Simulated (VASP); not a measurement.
# MnCuO2 (Crednerite): structure and properties in VASP, part 5 of 10

How well does PBEsol + U reproduce what experiment finds for MnCuO2 (Crednerite)? The cell is relaxed first, and properties follow on it. The start is a cell from a database of measured crystal structures.

VASP 6.6.1; PBEsol, DFT+U (Cu d 5 eV, Mn d 4 eV), spin-polarised from a ferromagnetic start; plane waves and PAW (Mn_pv, Cu, O).

Still holding for the runs below: The cell holds one magnetic atom, so no antiferromagnetic order fits into it.

So far, gap on the k-mesh (eV): 0.405 in steps 2, 3 and 4.

The database entry behind the starting cell differs from later determinations by our own check (a about 1 % short, old inner coordinates), so it need not match the best structure at ambient conditions.

## (5) Band structure (PBEsol + U)

The mesh alone shows little of the dispersion and can miss band extrema, so KPOINTS_OPT adds a path through the symmetry points after the self-consistent cycle.

Input file INCAR:

```
SYSTEM = MnCuO2
PREC = Accurate
ENCUT = 520
EDIFF = 1E-06
NELM = 100
ISMEAR = 0
SIGMA = 0.05
LREAL = .FALSE.
ALGO = Normal
GGA = PS
NBANDS = 34
ISPIN = 2
MAGMOM = 3.909 -0.005 -0.017 -0.017
LDAU = .TRUE.
LDAUTYPE = 2
LDAUL = 2 2 -1
LDAUU = 4 5 0
LDAUJ = 0 0 0
LDAUPRINT = 1
LASPH = .TRUE.
LMAXMIX = 4
LORBIT = 11
LWAVE = .FALSE.
LCHARG = .FALSE.
KPAR = 4
```

Input file POSCAR:

```
MnCuO2
1.0
    2.7926571158     -1.4583286311      0.0299771144
    2.7926571158      1.4583286311      0.0299771144
   -1.4439861849      0.0000000000      5.6408443961
Mn Cu O
1 1 2
Direct
    0.0000000000      0.0000000000      0.0000000000
    0.5000000000      0.5000000000      0.5000000000
    0.4021530575      0.4021530575      0.1806834249
    0.5978469425      0.5978469425      0.8193165751
```

Input file KPOINTS:

```
Automatic mesh
0
Gamma
9 9 4
0 0 0
```

Input file KPOINTS_OPT:

```
Line mode
16
Line-mode
Reciprocal
  0.00000000   0.00000000   0.00000000 GAMMA
 -0.50000000  -0.50000000   0.00000000 Y

 -0.50000000  -0.50000000   0.00000000 Y
 -0.53047444  -0.53047444   0.26743164 F

 -0.53047444  -0.53047444   0.26743164 F
 -0.50000000  -0.50000000   0.50000000 L

 -0.50000000  -0.50000000   0.50000000 L
 -0.69422126  -0.30577874   0.50000000 I

 -0.30577874   0.30577874   0.50000000 I1
  0.00000000   0.00000000   0.50000000 Z

  0.00000000   0.00000000   0.50000000 Z
 -0.46952556  -0.46952556   0.73256836 F1

 -0.50000000  -0.50000000   0.00000000 Y
 -0.67775669  -0.32224331   0.00000000 X1

 -0.32224331   0.32224331   0.00000000 X
  0.00000000   0.00000000   0.00000000 GAMMA

  0.00000000   0.00000000   0.00000000 GAMMA
 -0.50000000   0.00000000   0.00000000 N

 -0.50000000   0.00000000   0.50000000 M
  0.00000000   0.00000000   0.00000000 GAMMA
```

Potentials, in the order of the species: Mn_pv, Cu and O (PBE family, release 64).

Run with:

```bash
$ mpirun -np 4 vasp_std
```

Log:

```text
[... set-up lines as in an earlier step ...]
 entering main loop
       N       E                     dE             d eps       ncg     rms          rms(c)
DAV:   1     0.363355710950E+03    0.36336E+03   -0.17627E+04 14084   0.144E+03
DAV:   2     0.666918283132E+01   -0.35669E+03   -0.32440E+03 13246   0.373E+02
DAV:   3    -0.289213308815E+02   -0.35591E+02   -0.34341E+02 14666   0.123E+02
DAV:   4    -0.297332333609E+02   -0.81190E+00   -0.80960E+00 14910   0.193E+01
DAV:   5    -0.297502843582E+02   -0.17051E-01   -0.17049E-01 15090   0.294E+00    0.229E+01
DAV:   6    -0.258754679886E+02    0.38748E+01   -0.16783E+01 18632   0.621E+01    0.207E+01
DAV:   7    -0.257648305164E+02    0.11064E+00   -0.28437E+00 15180   0.292E+01    0.116E+01
DAV:   8    -0.257857010528E+02   -0.20871E-01   -0.45479E-01 15544   0.469E+00    0.686E+00
DAV:   9    -0.257599046756E+02    0.25796E-01   -0.56970E-02 19462   0.610E+00    0.117E+00
DAV:  10    -0.257625617975E+02   -0.26571E-02   -0.21292E-02 16398   0.304E+00    0.249E-01
DAV:  11    -0.257629385646E+02   -0.37677E-03   -0.25275E-03 18266   0.592E-01    0.124E-01
DAV:  12    -0.257629885811E+02   -0.50016E-04   -0.35067E-04 18388   0.361E-01    0.768E-02
DAV:  13    -0.257630014946E+02   -0.12914E-04   -0.94817E-05 18226   0.174E-01    0.281E-02
DAV:  14    -0.257630067254E+02   -0.52308E-05   -0.12577E-05 19042   0.645E-02    0.771E-03
DAV:  15    -0.257630069473E+02   -0.22191E-06   -0.10670E-06  9614   0.952E-03
   1 F= -.25763007E+02 E0= -.25763007E+02  d E =-.168462E-10  mag=     4.0000
 Start KPOINTS_OPT (optional k-point list driver)
k-point batch [1-95\160]
       N       E                     dE             ncg
DAV:   1     0.819802063363E+04   -0.94884E+05    14010
DAV:   2    -0.238088661230E+05   -0.32007E+05    13274
DAV:   3    -0.269089725163E+05   -0.31001E+04    14652
DAV:   4    -0.269851124484E+05   -0.76140E+02    14640
DAV:   5    -0.269866567284E+05   -0.15443E+01    15500
DAV:   6    -0.269867189838E+05   -0.62255E-01    16000
DAV:   7    -0.269867215349E+05   -0.25511E-02    17422
DAV:   8    -0.269867215699E+05   -0.35051E-04    12924
DAV:   9    -0.269867215711E+05   -0.11397E-05     9078
DAV:  10    -0.269867215713E+05   -0.27138E-06     7644
k-point batch [96-160\160]
       N       E                     dE             ncg
DAV:   1     0.298890395655E+05   -0.57216E+05     9708
DAV:   2     0.798851171041E+04   -0.21901E+05     9058
DAV:   3     0.589232940925E+04   -0.20962E+04    10012
DAV:   4     0.584106308681E+04   -0.51266E+02    10006
DAV:   5     0.584000974107E+04   -0.10533E+01    10668
DAV:   6     0.583996576140E+04   -0.43980E-01    10890
DAV:   7     0.583996392561E+04   -0.18358E-02    12016
DAV:   8     0.583996390124E+04   -0.24373E-04     8744
DAV:   9     0.583996390020E+04   -0.10352E-05     6150
DAV:  10     0.583996390000E+04   -0.20378E-06     5156
```

Run time: 80 s. Hardware: 4 MPI ranks of AMD EPYC 9R45, shared host; peak memory 1.9 GiB.

Parts of OUTCAR (step 5):

```text
   k-points           NKPTS =     95   k-points in BZ     NKDIM =     95   number of bands    NBANDS=     34

   NELECT =      36.0000    total number of electrons

atom =   1  type =  1  l = 2

 onsite density matrix

spin component  1

spin component  2

 occupancies and eigenvectors

  o =  0.0371  v =  0.0000  0.0000  0.0000  0.0000  0.0000  0.0000  0.0000  0.9182  0.2676 -0.2922      0.0000  0.0000  0.0000  0.0000  0.0000  0.0000  0.0000  0.0000  0.0000  0.0000
  o =  0.0448  v =  0.0000  0.0000  0.0000  0.0000  0.0000 -0.7988 -0.6016  0.0000  0.0000  0.0000      0.0000  0.0000  0.0000  0.0000  0.0000  0.0000  0.0000  0.0000  0.0000  0.0000
  o =  0.0565  v =  0.0000  0.0000  0.0000  0.0000  0.0000  0.0000  0.0000 -0.3958  0.6515 -0.6472      0.0000  0.0000  0.0000  0.0000  0.0000  0.0000  0.0000  0.0000  0.0000  0.0000
  o =  0.1257  v =  0.0000  0.0000  0.0000  0.0000  0.0000  0.0000  0.0000  0.0172  0.7099  0.7041      0.0000  0.0000  0.0000  0.0000  0.0000  0.0000  0.0000  0.0000  0.0000  0.0000
  o =  0.2494  v =  0.0000  0.0000  0.0000  0.0000  0.0000 -0.6016  0.7988  0.0000  0.0000  0.0000      0.0000  0.0000  0.0000  0.0000  0.0000  0.0000  0.0000  0.0000  0.0000  0.0000
  o =  0.5147  v =  0.5862 -0.8101  0.0000  0.0000  0.0000  0.0000  0.0000  0.0000  0.0000  0.0000      0.0000  0.0000  0.0000  0.0000  0.0000  0.0000  0.0000  0.0000  0.0000  0.0000
  o =  0.9520  v =  0.0000  0.0000  0.8228  0.4827 -0.2999  0.0000  0.0000  0.0000  0.0000  0.0000      0.0000  0.0000  0.0000  0.0000  0.0000  0.0000  0.0000  0.0000  0.0000  0.0000
  o =  0.9531  v = -0.8101 -0.5862  0.0000  0.0000  0.0000  0.0000  0.0000  0.0000  0.0000  0.0000      0.0000  0.0000  0.0000  0.0000  0.0000  0.0000  0.0000  0.0000  0.0000  0.0000
  o =  0.9617  v =  0.0000  0.0000 -0.5594  0.5948 -0.5773  0.0000  0.0000  0.0000  0.0000  0.0000      0.0000  0.0000  0.0000  0.0000  0.0000  0.0000  0.0000  0.0000  0.0000  0.0000
  o =  0.9785  v =  0.0000  0.0000 -0.1003  0.6428  0.7594  0.0000  0.0000  0.0000  0.0000  0.0000      0.0000  0.0000  0.0000  0.0000  0.0000  0.0000  0.0000  0.0000  0.0000  0.0000

atom =   2  type =  2  l = 2

 onsite density matrix

spin component  1

spin component  2

 occupancies and eigenvectors

  o =  0.8699  v =  0.0000  0.0000  0.9978  0.0614  0.0266  0.0000  0.0000  0.0000  0.0000  0.0000      0.0000  0.0000  0.0000  0.0000  0.0000  0.0000  0.0000  0.0000  0.0000  0.0000
  o =  0.8703  v =  0.0000  0.0000  0.0000  0.0000  0.0000  0.0000  0.0000  0.9970  0.0757  0.0135      0.0000  0.0000  0.0000  0.0000  0.0000  0.0000  0.0000  0.0000  0.0000  0.0000
  o =  0.9505  v = -0.8077 -0.5896  0.0000  0.0000  0.0000  0.0000  0.0000  0.0000  0.0000  0.0000      0.0000  0.0000  0.0000  0.0000  0.0000  0.0000  0.0000  0.0000  0.0000  0.0000
  o =  0.9515  v =  0.0000  0.0000  0.0231  0.0567 -0.9981  0.0000  0.0000  0.0000  0.0000  0.0000      0.0000  0.0000  0.0000  0.0000  0.0000  0.0000  0.0000  0.0000  0.0000  0.0000
  o =  0.9524  v =  0.0000  0.0000  0.0000  0.0000  0.0000  0.0000  0.0000  0.0100  0.0458 -0.9989      0.0000  0.0000  0.0000  0.0000  0.0000  0.0000  0.0000  0.0000  0.0000  0.0000
  o =  0.9527  v =  0.0000  0.0000  0.0000  0.0000  0.0000 -0.9989  0.0463  0.0000  0.0000  0.0000      0.0000  0.0000  0.0000  0.0000  0.0000  0.0000  0.0000  0.0000  0.0000  0.0000
  o =  0.9549  v = -0.5896  0.8077  0.0000  0.0000  0.0000  0.0000  0.0000  0.0000  0.0000  0.0000      0.0000  0.0000  0.0000  0.0000  0.0000  0.0000  0.0000  0.0000  0.0000  0.0000
  o =  0.9636  v =  0.0000  0.0000 -0.0628  0.9965  0.0552  0.0000  0.0000  0.0000  0.0000  0.0000      0.0000  0.0000  0.0000  0.0000  0.0000  0.0000  0.0000  0.0000  0.0000  0.0000
  o =  0.9689  v =  0.0000  0.0000  0.0000  0.0000  0.0000  0.0463  0.9989  0.0000  0.0000  0.0000      0.0000  0.0000  0.0000  0.0000  0.0000  0.0000  0.0000  0.0000  0.0000  0.0000
  o =  0.9697  v =  0.0000  0.0000  0.0000  0.0000  0.0000  0.0000  0.0000 -0.0762  0.9961  0.0449      0.0000  0.0000  0.0000  0.0000  0.0000  0.0000  0.0000  0.0000  0.0000  0.0000

 E-fermi :   5.0714

 spin component 1
 k-point     1 :       0.0000    0.0000    0.0000
  band No.  band energies     occupation
    ...
     16       2.0838      1.00000
     17       2.1812      1.00000
     18       2.2831      1.00000
     19       2.3612      1.00000
     20       4.8782      1.00000
     21       6.5818      0.00000
     22       6.9991      0.00000
     23      10.9866      0.00000
     24      12.7770      0.00000
     25      17.7052      0.00000
    ...

 k-point     2 :       0.1111   -0.0000    0.0000
  band No.  band energies     occupation
    ...
     16       2.0450      1.00000
     17       2.1091      1.00000
     18       2.2631      1.00000
     19       2.6266      1.00000
     20       4.7026      1.00000
     21       6.2758      0.00000
     22       7.2833      0.00000
     23      11.4906      0.00000
     24      12.9708      0.00000
     25      17.9366      0.00000
    ...

  Total       -0.0141391     -0.0041487      0.0063180      0.0000000      0.0000000     -0.0008033
  in kB       -0.4916908     -0.1442718      0.2197110      0.0000000      0.0000000     -0.0279335
  external PRESSURE =      -0.1387506 kB  Pullay stress =       0.0000000 kB

 POSITION                                       TOTAL-FORCE (eV/Angst)
 -----------------------------------------------------------------------------------
      0.00000      0.00000      0.00000        -0.000000     -0.000000      0.000000
      2.07066      0.00000      2.85040        -0.000000      0.000000      0.000000
      1.98525      0.00000      1.04332        -0.000409     -0.000000     -0.002683
      2.15608      0.00000      4.65748         0.000409     -0.000000      0.002683
 -----------------------------------------------------------------------------------
    total drift:                                0.000000     -0.000000      0.000000

  FREE ENERGIE OF THE ION-ELECTRON SYSTEM (eV)
  ---------------------------------------------------
  free  energy   TOTEN  =       -25.7630069473 eV

  energy  without entropy=      -25.7630069473  energy(sigma->0) =      -25.76300695

[... 13 parts as in an earlier step ...]

[... 13 further parts left out ...]
```

This step gave:

* bands: 34
* Fermi energy: 5.071 eV
* pressure: -0.01388 GPa
* least gap on mesh and path: 0.3513 eV
* least direct gap on mesh and path: 1.094 eV
* conduction bottom at k: -0.1631, 0.1631, 0.5
* least direct gap at k: -0.6659, -0.3341, 0

Spin up. Electronic bands along the path, in eV, zero at the valence-band top; v1 is the highest filled band, c1 the lowest empty one:

```csv
point,v4,v3,v2,v1,c1,c2,c3
Γ,-2.70,-2.59,-2.52,0.00,1.70,2.12,6.11
0.53 of the way,-2.59,-2.30,-2.03,-1.47,1.65,3.22,7.27
Y,-2.71,-2.44,-1.88,-0.47,1.66,3.16,6.24
0.47 of the way,-2.50,-2.44,-1.79,-0.51,1.62,3.12,6.22
F,-2.45,-2.09,-1.53,-0.64,1.48,3.02,6.14
0.47 of the way,-2.29,-1.87,-1.36,-0.79,1.38,3.06,5.83
L,-2.16,-1.76,-1.25,-0.92,1.32,3.11,5.65
0.53 of the way,-2.18,-2.02,-1.11,-0.86,0.65,3.98,6.20
I,-2.69,-2.12,-1.05,-0.80,0.96,4.84,5.87
jump to I1,-2.69,-2.12,-1.05,-0.80,0.96,4.84,5.87
0.53 of the way,-2.14,-2.02,-1.61,-0.86,0.39,3.91,6.97
Z,-2.79,-1.37,-1.30,-0.52,1.40,3.70,4.67
0.47 of the way,-2.66,-1.82,-1.56,-1.07,1.39,3.55,6.23
F1,-2.45,-2.09,-1.53,-0.64,1.48,3.02,6.14
jump to Y,-2.71,-2.44,-1.88,-0.47,1.66,3.16,6.24
0.47 of the way,-2.65,-2.48,-1.65,-0.39,1.17,3.76,6.18
X1,-2.65,-2.10,-1.43,-0.34,0.77,5.21,5.55
jump to X,-2.65,-2.10,-1.43,-0.34,0.77,5.21,5.55
0.47 of the way,-2.24,-1.98,-1.74,-0.76,0.74,3.31,8.56
Γ,-2.70,-2.59,-2.52,0.00,1.70,2.12,6.11
0.53 of the way,-2.33,-1.99,-1.83,-0.74,0.83,3.06,8.09
N,-2.12,-1.95,-0.88,-0.69,0.87,3.52,5.92
jump to M,-2.42,-2.33,-1.41,-0.11,1.08,3.55,6.95
0.47 of the way,-2.45,-2.10,-1.98,-0.83,0.66,3.61,7.38
Γ,-2.70,-2.59,-2.52,0.00,1.70,2.12,6.11
```

Of the projections kept (Mn, Cu, O), the largest for each band there; the rest of the weight can lie on other orbitals:

```csv
point,v4,v3,v2,v1,c1,c2,c3
Γ,Cu 0.89,O 0.93,O 0.97,O 0.50,Mn 0.50,Cu 0.55,O 0.50
Y,Mn 0.50,Cu 1.00,Cu 0.57,Cu 0.63,Mn 0.49,Cu 0.65,Cu 0.59
F,Cu 1.00,Cu 0.66,Cu 0.44,Cu 0.62,Mn 0.53,Cu 0.68,Cu 0.61
L,Cu 0.82,Cu 0.65,Mn 0.49,Cu 0.84,Mn 0.56,Cu 0.67,Cu 0.65
I,Cu 0.96,Cu 0.63,O 0.41,Cu 0.69,Mn 0.51,Cu 0.73,Cu 0.76
I1,Cu 0.96,Cu 0.63,O 0.41,Cu 0.69,Mn 0.51,Cu 0.73,Cu 0.76
```

Spin down. Electronic bands along the path, in eV, zero at the valence-band top; v1 is the highest filled band, c1 the lowest empty one:

```csv
point,v4,v3,v2,v1,c1,c2,c3,c4
Γ,-2.65,-2.44,-2.43,-2.34,1.78,2.80,2.83,3.31
0.53 of the way,-2.61,-2.36,-2.32,-2.07,2.22,2.97,3.29,3.64
Y,-2.46,-2.44,-2.35,-1.13,2.44,3.23,3.51,3.60
0.47 of the way,-2.46,-2.30,-2.24,-1.11,2.31,3.24,3.50,3.61
F,-2.46,-2.11,-2.00,-1.03,2.05,3.26,3.49,3.61
0.47 of the way,-2.46,-2.11,-1.88,-0.96,1.99,3.33,3.49,3.69
L,-2.46,-2.15,-1.83,-0.92,1.97,3.35,3.48,3.77
0.53 of the way,-2.66,-2.19,-2.10,-0.85,2.56,3.12,3.32,3.78
I,-2.68,-2.46,-2.09,-0.81,2.80,3.30,3.30,3.80
jump to I1,-2.68,-2.46,-2.09,-0.81,2.80,3.30,3.30,3.80
0.53 of the way,-2.87,-2.15,-2.06,-1.74,2.23,2.94,3.02,3.31
Z,-3.07,-2.81,-1.46,-1.27,2.54,2.83,3.01,3.73
0.47 of the way,-2.67,-2.42,-1.82,-1.65,2.22,3.01,3.18,3.50
F1,-2.46,-2.11,-2.00,-1.03,2.05,3.26,3.49,3.61
jump to Y,-2.46,-2.44,-2.35,-1.13,2.44,3.23,3.51,3.60
0.47 of the way,-2.60,-2.38,-2.23,-1.00,2.77,3.39,3.42,3.52
X1,-2.74,-2.19,-2.08,-0.69,2.73,3.25,3.34,3.72
jump to X,-2.74,-2.19,-2.08,-0.69,2.73,3.25,3.34,3.72
0.47 of the way,-2.83,-2.13,-2.09,-1.95,2.66,2.95,2.98,3.42
Γ,-2.65,-2.44,-2.43,-2.34,1.78,2.80,2.83,3.31
0.53 of the way,-2.68,-2.30,-2.14,-2.01,2.34,2.86,3.31,3.53
N,-2.43,-2.17,-1.91,-0.68,1.96,3.25,3.39,3.89
jump to M,-2.61,-2.43,-2.08,-0.88,2.48,3.35,3.40,3.62
0.47 of the way,-2.68,-2.34,-2.14,-2.00,2.29,2.64,3.24,3.38
Γ,-2.65,-2.44,-2.43,-2.34,1.78,2.80,2.83,3.31
```

Of the projections kept (Mn, Cu, O), the largest for each band there; the rest of the weight can lie on other orbitals:

```csv
point,v4,v3,v2,v1,c1,c2,c3,c4
Γ,O 0.94,Cu 0.83,O 0.97,Cu 0.79,Mn 0.45,Mn 0.84,Mn 1.00,Mn 0.86
Y,Cu 1.00,Cu 0.84,Cu 0.78,Cu 0.85,Mn 0.87,Cu 0.65,Mn 0.99,Mn 0.95
F,Cu 1.00,Cu 0.72,Cu 0.66,Cu 0.85,Mn 0.80,Mn 0.52,Mn 0.99,Mn 0.96
L,Cu 1.00,Cu 0.80,Cu 0.63,Cu 0.84,Mn 0.82,Mn 0.63,Mn 0.99,Mn 0.90
I,Cu 0.97,Cu 0.80,Cu 0.73,Cu 0.81,Mn 0.96,Mn 0.95,Mn 0.86,Mn 0.81
I1,Cu 0.97,Cu 0.80,Cu 0.73,Cu 0.81,Mn 0.96,Mn 0.95,Mn 0.86,Mn 0.81
```

The path lowers the gap by 0.05 eV against the mesh alone, so a band edge lies off the mesh.

Spin up: The path shows an indirect gap of 0.35 eV (valence top at Γ, conduction bottom between I1 and Z). The least direct gap is 1.09 eV. Spin down: The path shows an indirect gap of 2.45 eV (valence top between X and Γ, conduction bottom at Γ). The least direct gap is 2.63 eV.

[end of part 5 of 10]

[Lines on the potential files, build, host, timing and source positions are cut from VASP's logs without a mark.]

[Logs are printed without paths, hosts, clocks, repeated set-up lines and the standing remarks that a program may print on its own settings, such as how far it seeks lower states.]

[Hosts, paths, dates, database ids (printed as entryN), source tags and the programs' standing remarks are cut or masked in the printed files.]

[A measured line is paired with the nearest computed mode of its activity, which favours agreement.]

[In band tables of VASP the shares of atoms and orbitals are scaled to a sum of 1 inside the atoms' spheres.]
